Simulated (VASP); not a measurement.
Output of a VASP run:

File OSZICAR:
```
       N       E                     dE             d eps       ncg     rms          rms(c)
DAV:   1     0.698275407358E+02    0.69828E+02   -0.85180E+03   542   0.849E+02
DAV:   2    -0.208572429236E+02   -0.90685E+02   -0.89150E+02   664   0.209E+02
DAV:   3    -0.246933772049E+02   -0.38361E+01   -0.38303E+01   720   0.421E+01
DAV:   4    -0.247347679147E+02   -0.41391E-01   -0.41375E-01   665   0.509E+00
DAV:   5    -0.247356578952E+02   -0.88998E-03   -0.88985E-03   727   0.662E-01    0.472E+01
DAV:   6    -0.229639162112E+02    0.17717E+01   -0.61518E+00   594   0.121E+01    0.361E+01
DAV:   7    -0.229024542963E+02    0.61462E-01   -0.15629E+00   692   0.793E+00    0.424E+00
DAV:   8    -0.228642927292E+02    0.38162E-01   -0.19422E-01   601   0.283E+00    0.170E+00
DAV:   9    -0.228605658911E+02    0.37268E-02   -0.30723E-02   678   0.108E+00    0.702E-01
DAV:  10    -0.228606556009E+02   -0.89710E-04   -0.28206E-03   685   0.316E-01    0.262E-01
DAV:  11    -0.228607542790E+02   -0.98678E-04   -0.43883E-04   711   0.133E-01    0.389E-01
DAV:  12    -0.228607108203E+02    0.43459E-04   -0.17053E-04   643   0.713E-02    0.517E-02
DAV:  13    -0.228607130295E+02   -0.22092E-05   -0.81637E-06   671   0.213E-02    0.101E-02
DAV:  14    -0.228607131846E+02   -0.15508E-06   -0.89270E-07   451   0.645E-03
   1 F= -.22860713E+02 E0= -.22860713E+02  d E =-.129104E-10
```

File OUTCAR:
```
------------------------ aborting loop because EDIFF is reached ----------------------------------------
  FORCE on cell =-STRESS in cart. coord.  units (eV):
  Direction    XX          YY          ZZ          XY          YZ          ZX
  --------------------------------------------------------------------------------------
  Total       -0.5065178     -0.5065179     -0.3953796      0.0000000     -0.0000000     -0.0000000
  in kB      -12.0116984    -12.0116991     -9.3761366      0.0000000     -0.0000000     -0.0000000
  external PRESSURE =     -11.1331781 kB  Pullay stress =       0.0000000 kB
  volume of cell :       67.56
      direct lattice vectors                 reciprocal lattice vectors
     1.822260000 -3.156247000  0.000000000     0.274384555 -0.158415992  0.000000000
     1.822260000  3.156247000  0.000000000     0.274384555  0.158415992  0.000000000
     0.000000000  0.000000000  5.873400000     0.000000000  0.000000000  0.170259134
  FREE ENERGIE OF THE ION-ELECTRON SYSTEM (eV)
  ---------------------------------------------------
  free  energy   TOTEN  =       -22.8607131846 eV

  energy  without entropy=      -22.8607131846  energy(sigma->0) =      -22.86071318
```
(Selected blocks of OUTCAR.)

File POSCAR:
```
HfS2
1
    1.8222600000    -3.1562470000     0.0000000000
    1.8222600000     3.1562470000     0.0000000000
    0.0000000000     0.0000000000     5.8734000000
Hf S
1 2
Direct
  0.0000000000   0.0000000000   0.0000000000
  0.3333330000   0.6666670000   0.2500000000
  0.6666670000   0.3333330000   0.7500000000
```

Task: Write an INCAR and KPOINTS that could have produced this output.

Result: Several could match; the one computed here: the input of the run itself, PBE GGA, plane waves, VASP's PBE PAW potentials (set 64).

**INCAR**
```
LMAXMIX=6
LCHARG=.False.
ISIF=2   # forces and stress, cell fixed
GGA=PE   # PBE
NELM=100
ISMEAR=-1   # Fermi-Dirac
LWAVE=.False.
EDIFF=1E-6
PREC=Accurate
ENCUT=300
SIGMA=0.01   # width (eV)
ALGO=Normal
LASPH=.True.   # aspherical one-centre terms
SYSTEM=HfS2
LREAL=.False.
```

**KPOINTS**
```
Automatic mesh
0
Gamma
6 6 3
0 0 0
```

POTCAR, in this order: Hf_pv S (PBE.64 set). Program: vasp_std.

At this cut-off the stress carries a Pulay error, which pulls relaxed volumes low.

The structure is a typed HfS2 crystal (P-3m1). The cell was not relaxed at this level. The run is one of a series of settings (KPOINTS 6×6×3 Γ-centred mesh against the base run), some of them coarse on purpose.
